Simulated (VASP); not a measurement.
# LuSe (Pm-3m) in VASP: notebook

Aim: see how the results for LuSe move with the level of theory and the settings. Levels: PBEsol, PBE, PBE+D3(BJ). Tasks: single point.

Everything below comes from runs of VASP 6.6.1. Logs are shortened: lines on timing, memory, paths and dates and some standing lists are left out, and cuts for length are marked.

## 1. The cell of the first run

The structure is cubic, space group Pm-3m (No. 221). Conventional cell: a = 3.489 Å, b = 3.489 Å, c = 3.489 Å, α = 90.00°, β = 90.00°, γ = 90.00°. Within 4.0 Å of Lu (site symmetry m-3m) lie 8 Se at 3.02 Å and 6 Lu at 3.49 Å. Within 4.0 Å of Se (site symmetry m-3m) lie 8 Lu at 3.02 Å and 6 Se at 3.49 Å.

## 2. Single point, PBEsol

INCAR

```
SYSTEM = LuSe
PREC = Accurate ; ENCUT = 600
EDIFF = 1E-6 ; ISMEAR = 0
SIGMA = 0.05 ; LREAL = .FALSE.
LASPH = .TRUE. ; NELM = 120
ALGO = Normal ; ISIF = 2
LWAVE = .FALSE. ; LCHARG = .FALSE.
GGA = PS ; NBANDS = 22
GGA_COMPAT = .FALSE.
```

KPOINTS

```
regular mesh
0
G
  10 10 10
  0 0 0
```

POSCAR

```
LuSe
1.0
    3.4893300141      0.0000000000      0.0000000000
    0.0000000000      3.4893300141      0.0000000000
    0.0000000000      0.0000000000      3.4893300141
Lu Se
1 1
Direct
    0.0000000000      0.0000000000      0.0000000000
    0.5000000000      0.5000000000      0.5000000000
```

Potentials or basis: VASP PAW PBE potentials, release 64 (Lu, Se).

On the command line:

```console
cat potpaw_PBE.64/Lu/POTCAR potpaw_PBE.64/Se/POTCAR > POTCAR
mpirun -np 1 vasp_std > vasp.out
```

OUTCAR:

```text
SYSTEM = LuSe
   PREC = Accurate
   ENCUT = 600
   EDIFF = 1E-6
   ISMEAR = 0
   LREAL = .FALSE.
   LASPH = .TRUE.
   NELM = 120
   ISIF = 2
   GGA = PS

 ion  position               nearest neighbor table
   1  0.000  0.000  0.000-   2 3.02   2 3.02   2 3.02   2 3.02   2 3.02   2 3.02   2 3.02   2 3.02

   2  0.500  0.500  0.500-   1 3.02   1 3.02   1 3.02   1 3.02   1 3.02   1 3.02   1 3.02   1 3.02

  LATTYP: Found a simple cubic cell.
 ALAT       =     3.4893300141

  Lattice vectors:

 A1 = (   3.4893300141,   0.0000000000,   0.0000000000)
 A2 = (   0.0000000000,   3.4893300141,   0.0000000000)
 A3 = (   0.0000000000,   0.0000000000,   3.4893300141)

Analysis of symmetry for initial positions (statically):
=====================================================================
 Subroutine PRICEL returns:
 Original cell was already a primitive cell.

 Routine SETGRP: Setting up the symmetry group for a
 simple cubic supercell.

 Subroutine GETGRP returns: Found 48 space group operations
 (whereof 48 operations were pure point group operations)
 out of a pool of 48 trial point group operations.

The static configuration has the point symmetry O_h .

Analysis of symmetry for dynamics (positions and initial velocities):
=====================================================================
 Subroutine PRICEL returns:
 Original cell was already a primitive cell.

 Routine SETGRP: Setting up the symmetry group for a
 simple cubic supercell.

 Subroutine GETGRP returns: Found 48 space group operations
 (whereof 48 operations were pure point group operations)
 out of a pool of 48 trial point group operations.

The dynamic configuration has the point symmetry O_h .

 Subroutine INISYM returns: Found 48 space group operations
 (whereof 48 operations are pure point group operations),
 and found     1 'primitive' translations

----------------------------------------------------------------------------------------

                                     Primitive cell

  volume of cell :      42.4841

  direct lattice vectors                    reciprocal lattice vectors
     3.489330014  0.000000000  0.000000000     0.286587968  0.000000000  0.000000000
     0.000000000  3.489330014  0.000000000     0.000000000  0.286587968  0.000000000
     0.000000000  0.000000000  3.489330014     0.000000000  0.000000000  0.286587968

  length of vectors
     3.489330014  3.489330014  3.489330014     0.286587968  0.286587968  0.286587968

  position of ions in fractional coordinates (direct lattice)
     0.000000000  0.000000000  0.000000000
     0.500000000  0.500000000  0.500000000

  ion indices of the primitive-cell ions
   primitive index   ion index
                 1           1
                 2           2

----------------------------------------------------------------------------------------

 KPOINTS: regular mesh

Automatic generation of k-mesh.
 Grid dimensions read from file:
 generate k-points for:   10   10   10

 Generating k-lattice:

  Cartesian coordinates                     Fractional coordinates (reciprocal lattice)
     0.028658797  0.000000000  0.000000000     0.100000000  0.000000000  0.000000000
     0.000000000  0.028658797  0.000000000     0.000000000  0.100000000  0.000000000
     0.000000000  0.000000000  0.028658797     0.000000000  0.000000000  0.100000000

  Length of vectors
     0.028658797  0.028658797  0.028658797

  Shift w.r.t. Gamma in fractional coordinates (k-lattice)
     0.000000000  0.000000000  0.000000000

 Subroutine IBZKPT returns following result:
 ===========================================

 Found     56 irreducible k-points:

 Following reciprocal coordinates:
            Coordinates               Weight
  0.000000  0.000000  0.000000      1.000000
  0.100000  0.000000  0.000000      6.000000
  0.200000  0.000000  0.000000      6.000000
  0.300000  0.000000  0.000000      6.000000
  0.400000  0.000000  0.000000      6.000000
  0.500000  0.000000  0.000000      3.000000
[... 16 lines left out ...]
  0.200000  0.100000  0.100000     24.000000
  0.300000  0.100000  0.100000     24.000000
 [... further k-points ...]
   k-points           NKPTS =     56   k-points in BZ     NKDIM =     56   number of bands    NBANDS=     22
   number of dos      NEDOS =    301   number of ions     NIONS =      2
   total plane-waves  NPLWV =  21952
   dimension x,y,z NGX =    28 NGY =   28 NGZ =   28
   dimension x,y,z NGXF=    56 NGYF=   56 NGZF=   56
   ions per type =               1   1
   NGX,Y,Z   is equivalent  to a cutoff of  13.34, 13.34, 13.34 a.u.
   NGXF,Y,Z  is equivalent  to a cutoff of  26.68, 26.68, 26.68 a.u.
 SYSTEM =  LuSe
   PREC   = accura    normal or accurate (medium, high low for compatibility)
   ISTART =      0    job   : 0-new  1-cont  2-samecut
   ICHARG =      2    charge: 1-file 2-atom 10-const
   ISPIN  =      1    spin polarized calculation?
   LNONCOLLINEAR =      F non collinear calculations
   LSORBIT =      F    spin-orbit coupling
   LASPH  =      T    aspherical Exc in radial PAW
   ENCUT  =  600.0 eV  44.10 Ry    6.64 a.u.   6.97  6.97  6.97*2*pi/ulx,y,z
   NELM   =    120;   NELMIN=  2; NELMDL= -5     # of ELM steps
   EDIFF  = 0.1E-05   stopping-criterion for ELM
   LREAL  =      F    real-space projection
[... 7 lines left out ...]
   TEBEG  =    0.0;   TEEND  =   0.0 temperature during run
   PSTRESS=    0.0 pullay stress
   NELECT =      31.0000    total number of electrons
   NUPDOWN=      -1.0000    fix difference up-down
   EMIN   =  10.00;   EMAX   =-10.00  energy-range for DOS
   EFERMI =   0.00;   METHOD = LEGACY
   ISMEAR =     0;   SIGMA  =   0.05  broadening in eV -4-tet -1-fermi 0-gaus
   EFERMI_NEDOS =   21; number of points for ismear=-14 and -15
   IALGO  =     38    algorithm
   IMIX   =      4    mixing-type and parameters
     AMIX     =   0.40;   BMIX     =  1.00
     AMIX_MAG =   1.60;   BMIX_MAG =  1.00
  volume/ion in A,a.u.               =      21.24       143.35
  Fermi-wavevector in a.u.,A,eV,Ry     =   1.473850  2.785173 29.555044  2.172234
  Thomas-Fermi vector in A             =   2.588693
   LORBIT       =      0    0 simple, 1 ext, 2 COOP (PROOUT), +10 PAW based schemes
   GGA     = PS    functional components
   LHFCALC =     F    Hartree Fock is set to
   AEXX    =    0.0000 exact exchange contribution
   IVDW    =     0    specifies the selected vdW correction
   LEPSILON=     F    determine dielectric tensor
   LRPA    =     F    only Hartree local field effects (RPA)
 non-spin polarized calculation
 Gauss-broadening in eV      SIGMA  =   0.05
  energy-cutoff  :      600.00
  volume of cell :       42.48
 maximum number of plane-waves:      1452
 NGX is ok and might be reduce to    28
   NGX = 13   NGY = 13   NGZ = 13

 number of electron      30.9999989 magnetization

 Free energy of the ion-electron system (eV)
  ---------------------------------------------------
  ext. energy  EPLUGINS =         0.00000000
  ---------------------------------------------------
  free energy    TOTEN  =       -11.56045050 eV

  energy without entropy =      -11.55784892  energy(sigma->0) =      -11.55914971

 E-fermi :   5.3004     XC(G=0): -11.4380

 val. band max:        5.2970685163   @ k =   0.4000   0.2000   0.0000
 cond. band min:       5.3197698599   @ k =   0.4000   0.1000   0.1000
 fundamental gap:      0.0227013436
 Fermi energy:         5.3003794145

 k-point     1 :       0.0000    0.0000    0.0000
  band No.  band energies     occupation
      1     -51.5133      2.00000
      2     -22.0966      2.00000
      3     -22.0966      2.00000
      4     -22.0966      2.00000
      5      -9.7855      2.00000
      6      -0.2569      2.00000
[... 14 lines left out ...]
     21       9.2094      0.00000
     22      14.9047      0.00000

 k-point     2 :       0.1000    0.0000    0.0000
  band No.  band energies     occupation
      1     -51.5124      2.00000
      2     -22.1242      2.00000
      3     -22.0940      2.00000
      4     -22.0940      2.00000
      5      -9.6938      2.00000
      6      -0.2700      2.00000
[... 14 lines left out ...]
     21       9.2837      0.00000
     22      14.1972      0.00000

 k-point     3 :       0.2000    0.0000    0.0000
  band No.  band energies     occupation
      1     -51.5102      2.00000
      2     -22.1957      2.00000
      3     -22.0874      2.00000
      4     -22.0874      2.00000
      5      -9.4397      2.00000
      6      -0.3327      2.00000
[... 14 lines left out ...]
     21       9.5225      0.00000
     22      12.8633      0.00000

 k-point     4 :       0.3000    0.0000    0.0000
  band No.  band energies     occupation
      1     -51.5074      2.00000
      2     -22.2823      2.00000
      3     -22.0791      2.00000
      4     -22.0791      2.00000
      5      -9.0896      2.00000
      6      -0.9142      2.00000
[... 14 lines left out ...]
     21       9.9433      0.00000
     22      11.5893      0.00000

 k-point     5 :       0.4000    0.0000    0.0000
  band No.  band energies     occupation
      1     -51.5052      2.00000
      2     -22.3511      2.00000
      3     -22.0724      2.00000
      4     -22.0724      2.00000
      5      -8.7646      2.00000
      6      -1.7722      2.00000
[... 14 lines left out ...]
     21      10.4912      0.00000
     22      10.6597      0.00000

 k-point     6 :       0.5000    0.0000    0.0000
  band No.  band energies     occupation
      1     -51.5043      2.00000
      2     -22.3771      2.00000
      3     -22.0699      2.00000
      4     -22.0699      2.00000
      5      -8.6268      2.00000
      6      -2.1005      2.00000
[... 14 lines left out ...]
     21      10.8305      0.00000
     22      10.8305      0.00000

 k-point     7 :       0.1000    0.1000    0.0000
  band No.  band energies     occupation
      1     -51.5116      2.00000
      2     -22.1241      2.00000
      3     -22.1187      2.00000
      4     -22.0915      2.00000
      5      -9.6066      2.00000
      6      -0.2717      2.00000
[... 324 lines left out ...]
      6      -0.5091      2.00000
[... 14 lines left out ...]
     21      11.2200      0.00000
     22      13.6228      0.00000

 k-point    21 :       0.5000    0.5000    0.0000
  band No.  band energies     occupation
      1     -51.4955      2.00000
      2     -22.3249      2.00000
      3     -22.3249      2.00000
      4     -22.0471      2.00000
      5      -8.3617      2.00000
      6      -0.4216      2.00000
[... 14 lines left out ...]
     21      11.2616      0.00000
     22      13.9507      0.00000

 k-point    22 :       0.1000    0.1000    0.1000
  band No.  band energies     occupation
      1     -51.5107      2.00000
      2     -22.1239      2.00000
      3     -22.1161      2.00000
      4     -22.1161      2.00000
      5      -9.5235      2.00000
      6      -0.2732      2.00000
[... 14 lines left out ...]
     21      10.1859      0.00000
     22      14.4571      0.00000

 k-point    23 :       0.2000    0.1000    0.1000
  band No.  band energies     occupation
      1     -51.5085      2.00000
      2     -22.1893      2.00000
      3     -22.1133      2.00000
      4     -22.1091      2.00000
      5      -9.2943      2.00000
      6      -0.3199      2.00000
[... 14 lines left out ...]
     21      10.6570      0.00000
     22      13.4244      0.00000

 k-point    24 :       0.3000    0.1000    0.1000
  band No.  band energies     occupation
      1     -51.5057      2.00000
      2     -22.2743      2.00000
      3     -22.1043      2.00000
      4     -22.1005      2.00000
      5      -8.9816      2.00000
      6      -0.7469      2.00000
[... 14 lines left out ...]
     21      10.7301      0.00000
     22      12.3630      0.00000

 [... further k-points ...]

------------------------ aborting loop because EDIFF is reached ----------------------------------------

  FORCE on cell =-STRESS in cart. coord.  units (eV):
  Direction    XX          YY          ZZ          XY          YZ          ZX
  --------------------------------------------------------------------------------------
  -------------------------------------------------------------------------------------
  Total       -1.0180241     -1.0180241     -1.0180241      0.0000000      0.0000000     -0.0000000
  in kB      -38.3921564    -38.3921564    -38.3921564      0.0000000      0.0000000     -0.0000000
  external PRESSURE =     -38.3921564 kB  Pullay stress =       0.0000000 kB

 VOLUME and BASIS-vectors are now :
 -----------------------------------------------------------------------------
  energy-cutoff  :      600.00
  volume of cell :       42.48
      direct lattice vectors                 reciprocal lattice vectors
     3.489330014  0.000000000  0.000000000     0.286587968  0.000000000  0.000000000
     0.000000000  3.489330014  0.000000000     0.000000000  0.286587968  0.000000000
     0.000000000  0.000000000  3.489330014     0.000000000  0.000000000  0.286587968

 POSITION                                       TOTAL-FORCE (eV/Angst)
 -----------------------------------------------------------------------------------
      0.00000      0.00000      0.00000         0.000000      0.000000      0.000000
      1.74467      1.74467      1.74467         0.000000      0.000000      0.000000
 -----------------------------------------------------------------------------------
    total drift:                               -0.000000      0.000000     -0.000000

  FREE ENERGIE OF THE ION-ELECTRON SYSTEM (eV)
  ---------------------------------------------------
  free  energy   TOTEN  =       -11.5604504989 eV

  energy  without entropy=      -11.5578489155  energy(sigma->0) =      -11.55914971
```

It took 63 s on 1 thread of Intel Xeon 8481C, shared host; peak memory 0.22 GiB.

What came out:

```yaml
Free_energy: -11.5605 eV
Pressure: -3.8 GPa
Band_gap_on_the_k_mesh: zero (an odd number of electrons rules out a gap without spin polarisation)
```

Caveat: the cell stands under tension; the PAW data sets were made with another functional, which shifts forces and pressure a little; spin-orbit coupling is left out, which moves the levels of the heavy elements; an odd number of electrons without spin polarisation forces a metal; a magnetic or distorted state may lie lower.

## 3. Single point, PBE (20.07 Å³/atom)

This run uses another cell than the first one, of 20.07 Å³/atom.

INCAR

```
SYSTEM = LuSe
ALGO = Normal
EDIFF = 1E-6
ENCUT = 600
GGA = PE
GGA_COMPAT = .False.
ISIF = 2
ISMEAR = 0
LASPH = .True.
LCHARG = .False.
LREAL = .False.
LWAVE = .False.
NBANDS = 22
NELM = 120
PREC = Accurate
SIGMA = 0.05
```

KPOINTS

```
k-points
0
Gamma
  10 10 10
  0 0 0
```

POSCAR

```
LuSe
1.0
    3.4241489563      0.0000000000      0.0000000000
    0.0000000000      3.4241489563      0.0000000000
    0.0000000000      0.0000000000      3.4241489563
Lu Se
1 1
Direct
    0.0000000000      0.0000000000      0.0000000000
    0.5000000000      0.5000000000      0.5000000000
```

Potentials or basis: VASP PAW PBE potentials, release 64 (Lu, Se).

On the command line:

```console
cat potpaw_PBE.64/Lu/POTCAR potpaw_PBE.64/Se/POTCAR > POTCAR
mpirun -np 1 vasp_std > vasp.out
```

Wall time 56 s (1 thread of Intel Xeon 8481C, shared host); peak memory 0.21 GiB.

The run converged. Its results:

```yaml
Free_energy: -10.5555 eV
Pressure: 5.6 GPa
Band_gap_on_the_k_mesh: zero (an odd number of electrons rules out a gap without spin polarisation)
```

Levels at points of the mesh, in eV from the Fermi level:
```tsv
k point	band 14	band 15	band 16	band 17	band 18	band 19
(0.00, 0.00, 0.00)	-2.02	-2.02	-1.37	-1.37	0.84	4.15
(0.50, 0.00, 0.00)	-2.79	-2.79	-0.12	4.53	4.73	4.95
(0.50, 0.50, 0.00)	-5.04	-1.84	-1.01	1.85	1.85	1.96
(0.50, 0.50, 0.50)	-5.39	-5.37	3.07	3.07	3.07	6.52
```

Caveat: the cell stands under pressure; spin-orbit coupling is left out, which moves the levels of the heavy elements; an odd number of electrons without spin polarisation forces a metal; a magnetic or distorted state may lie lower.

## 4. Single point, PBE+D3(BJ)

INCAR

```
ALGO = Normal
EDIFF = 1E-6
ENCUT = 600
GGA = PE
GGA_COMPAT = False
ISIF = 2
ISMEAR = 0
IVDW = 12
LASPH = True
LCHARG = False
LREAL = False
LWAVE = False
NBANDS = 22
NELM = 120
PREC = Accurate
SIGMA = 0.05
```

KPOINTS

```
k-points
0
Gamma
  10 10 10
```

POSCAR

```
LuSe
1.0
    3.4893300141      0.0000000000      0.0000000000
    0.0000000000      3.4893300141      0.0000000000
    0.0000000000      0.0000000000      3.4893300141
Lu Se
1 1
Direct
    0.0000000000      0.0000000000      0.0000000000
    0.5000000000      0.5000000000      0.5000000000
```

On the command line:

```console
cat potpaw_PBE.64/Lu/POTCAR potpaw_PBE.64/Se/POTCAR > POTCAR
mpirun -np 1 vasp_std > vasp.out
```

Run time: 43 s. Hardware: 1 thread of Intel Xeon (Emerald Rapids), shared host; peak memory 0.23 GiB.

Results (log left out):

```
Free energy                : -11.4915 eV
Pressure                   : -3.2 GPa
Band gap on the k mesh     : zero (an odd number of electrons rules out a gap without spin polarisation)
Dispersion energy per atom : -0.447 eV
```

Levels at points of the mesh, in eV from the Fermi level:
```
           k point  band 12  band 13  band 14  band 15  band 16  band 17  band 18  band 19  band 20  band 21
(0.00, 0.00, 0.00)    -5.58    -2.12    -2.12    -2.12    -1.25    -1.25     0.31     3.92     3.92     3.92
(0.50, 0.00, 0.00)    -5.55    -5.55    -2.76    -2.76    -0.09     4.06     4.45     4.57     5.02     5.52
(0.50, 0.50, 0.00)    -5.55    -5.06    -5.06    -1.82    -1.15     1.74     1.79     1.79     5.91     5.97
(0.50, 0.50, 0.50)    -5.57    -5.57    -5.57    -5.55     2.83     2.83     2.83     6.08     6.08     6.50
```

Caveat: three body term missing; the cell stands under tension; spin-orbit coupling is left out, which moves the levels of the heavy elements; an odd number of electrons without spin polarisation forces a metal; a magnetic or distorted state may lie lower.

## 5. Summary

```csv
level,cell,gap on the mesh (eV),pressure (GPa)
PBEsol,"a = 3.489 Å, 2 atoms",none,-3.8
PBE,"a = 3.424 Å, 2 atoms",none,5.6
PBE+D3(BJ),"a = 3.489 Å, 2 atoms",none,-3.2
```

Alike in all rows: task single point; potentials or basis VASP PAW PBE potentials, release 64 (Lu, Se); no spin polarisation; k mesh 10 × 10 × 10; cutoff (eV) 600; smearing gaussian 0.05 eV.

Caveats: spin-orbit coupling is left out, which moves the levels of the heavy elements; an odd number of electrons without spin polarisation forces a metal; a magnetic or distorted state may lie lower; the cell stands under tension (at least some runs); the PAW data sets were made with another functional, which shifts forces and pressure a little (at least some runs); the cell stands under pressure (at least some runs); three body term missing (at least some runs).

Total energies depend on the potentials used, so only differences within one code and one set of settings carry meaning.

The gap in the log of VASP goes by the Fermi energy; the results here count the filled bands.